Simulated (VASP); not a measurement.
All values below come from PBE GGA, VASP's PBE PAW potentials (set 64) (plane waves; VASP).

VASP ran on this input.

**KPOINTS**
```
K-points
0
Gamma
  10 10 10
```

### INCAR
```
SYSTEM = PdIn
PREC = Accurate; ENCUT = 400; LREAL = .FALSE.
LASPH = .TRUE.; NELECT = 23.02
EDIFF = 1E-6; NELM = 100; ALGO = Normal
LMAXMIX = 4
ISMEAR = 0; SIGMA = 0.05
GGA = PE
ISIF = 2
LWAVE = .FALSE.; LCHARG = .FALSE.
```

**POSCAR**
```
PdIn
1
    3.2794300000     0.0000000000     0.0000000000
    0.0000000000     3.2865290000     0.0000000000
    0.0000000000     0.0000000000     3.1834760000
In Pd
1 1
Direct
  0.5000000000   0.5000000000   0.5000000000
  0.0262660000   0.0000000000   0.0000000000
```

POTCAR, in this order: In_d Pd (PBE.64 set). Program: vasp_std.

Output of the run:

### OSZICAR
```
       N       E                     dE             d eps       ncg     rms          rms(c)
DAV:   1     0.143938380135E+03    0.14394E+03   -0.98353E+03  6623   0.168E+03
DAV:   2    -0.210359326907E+01   -0.14604E+03   -0.14261E+03  6718   0.367E+02
DAV:   3    -0.856902622128E+01   -0.64654E+01   -0.64195E+01  8258   0.857E+01
DAV:   4    -0.868086440313E+01   -0.11184E+00   -0.11181E+00  7878   0.106E+01
DAV:   5    -0.868602728889E+01   -0.51629E-02   -0.51628E-02  9653   0.201E+00    0.689E+00
DAV:   6    -0.851664018593E+01    0.16939E+00   -0.39046E-01  7796   0.984E+00    0.330E+00
DAV:   7    -0.847916281102E+01    0.37477E-01   -0.74197E-02  8428   0.549E+00    0.136E+00
DAV:   8    -0.847301382137E+01    0.61490E-02   -0.18300E-02  7306   0.136E+00    0.391E-01
DAV:   9    -0.847226158869E+01    0.75223E-03   -0.19560E-03  8356   0.786E-01    0.567E-02
DAV:  10    -0.847226415953E+01   -0.25708E-05   -0.49700E-05  8491   0.119E-01    0.251E-02
DAV:  11    -0.847226491927E+01   -0.75974E-06   -0.53060E-06  7460   0.234E-02
   1 F= -.84722649E+01 E0= -.84717239E+01  d E =-.108194E-02
```

**OUTCAR**
```
------------------------ aborting loop because EDIFF is reached ----------------------------------------
  FORCE on cell =-STRESS in cart. coord.  units (eV):
  Direction    XX          YY          ZZ          XY          YZ          ZX
  --------------------------------------------------------------------------------------
  Total        1.7941544      1.8533414      1.8820301      0.0000000      0.0000000      0.0000000
  in kB       83.7785786     86.5423339     87.8819614      0.0000000      0.0000000      0.0000000
  external PRESSURE =      86.0676246 kB  Pullay stress =       0.0000000 kB
  volume of cell :       34.31
      direct lattice vectors                 reciprocal lattice vectors
     3.279430000  0.000000000  0.000000000     0.304931040  0.000000000  0.000000000
     0.000000000  3.286529000  0.000000000     0.000000000  0.304272380  0.000000000
     0.000000000  0.000000000  3.183476000     0.000000000  0.000000000  0.314122048
 POSITION                                       TOTAL-FORCE (eV/Angst)
 -----------------------------------------------------------------------------------
      1.63972      1.64326      1.59174         0.414361      0.000000      0.000000
      0.08614      0.00000      0.00000        -0.414361      0.000000      0.000000
 -----------------------------------------------------------------------------------
    total drift:                               -0.000056      0.000000      0.000002
  FREE ENERGIE OF THE ION-ELECTRON SYSTEM (eV)
  ---------------------------------------------------
  free  energy   TOTEN  =        -8.4722649193 eV

  energy  without entropy=       -8.4711829788  energy(sigma->0) =       -8.47172395
```
(Selected blocks of OUTCAR.)

The cell is charged, with a uniform compensating background.

The compound is PdIn in the CsCl type structure. The cell is strained from cubic to orthorhombic and was not relaxed at this level, and atoms are displaced from their ideal sites. The run is one of a series of settings (ISMEAR = 0, NELECT = 23.02, SIGMA = 0.05 against the base run), some of them coarse on purpose. The run is not spin-polarised, and its electron count of 23.02 is slightly above the neutral cell's 23.
